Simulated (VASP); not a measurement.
VASP runs on BiSb (space group P1) share one base input (LDA (Ceperley-Alder, Perdew-Zunger), plane waves, VASP's LDA PAW potentials (set 64)) and change the settings named in each case.

**INCAR**
```
SYSTEM = BiSb
PREC = Accurate; ENCUT = 300; LREAL = .FALSE.
LASPH = .TRUE.
EDIFF = 1E-6; NELM = 100; ALGO = Normal
LMAXMIX = 4
ISMEAR = 0; SIGMA = 0.272
ISIF = 2
LWAVE = .FALSE.; LCHARG = .FALSE.
```

File KPOINTS:
```
Automatic mesh
0
Gamma
6 6 6
0 0 0
```

**POSCAR**
```
BiSb
1
    2.2262950000     1.2853520000     3.9751500000
   -2.2262950000     1.2853520000     3.9751500000
    0.0000000000    -2.5707040000     3.9751500000
Sb Bi
1 1
Direct
  0.7503360000   0.7998820000   0.7750690000
  0.2496510000   0.2001050000   0.2249180000
```

POTCAR, in this order: Sb Bi_d (LDA.64 set). Program: vasp_std.

```
change                                                                                                              E(σ→0) (eV/atom)  pressure (GPa)  largest force (eV/Å)  −TS (eV)
------------------------------------------------------------------------------------------------------------------  ----------------  --------------  --------------------  --------
base run                                                                                                                     -4.5926            0.13                 1.551   -0.0076
GGA = PS, POTCAR Sb Bi_d (PBE.64 set)                                                                                        -4.3382             ___                   ___       ___
GGA_COMPAT = .FALSE., LNONCOLLINEAR = .TRUE., LSORBIT = .TRUE., MAGMOM = 0.0 0.0 0.0 0.0 0.0 0.0, program vasp_ncl           -5.0207            0.61                 1.497   -0.0088
KPOINTS 5×5×5 Γ-centred mesh                                                                                                 -4.6080           -0.01                 1.503   -0.0080
```

Q: Some entries are withheld; supply them.

A: 
- GGA = PS, POTCAR Sb Bi_d (PBE.64 set), pressure (GPa): 1.24
- GGA = PS, POTCAR Sb Bi_d (PBE.64 set), largest force (eV/Å): 1.653
- GGA = PS, POTCAR Sb Bi_d (PBE.64 set), −TS (eV): -0.0075

Energies of different potentials or functionals have different zeros.  Unless said otherwise, spin-orbit coupling is left out, though it shifts the bands of the heavy elements here. At 300 eV the pressure can carry a Pulay error.

Left out are runs that ran out of time, are held back, or changed the cell or the kind of run, fixed moments of cells without a moment, rows past the twelfth, gaps on odd meshes, pressures of charged cells and columns that move by less than the noise.

The structure comes from a computed database's BiSb entry; how it stands against other phases isn't given here. The cell was not relaxed at this level, its atoms were moved at random.
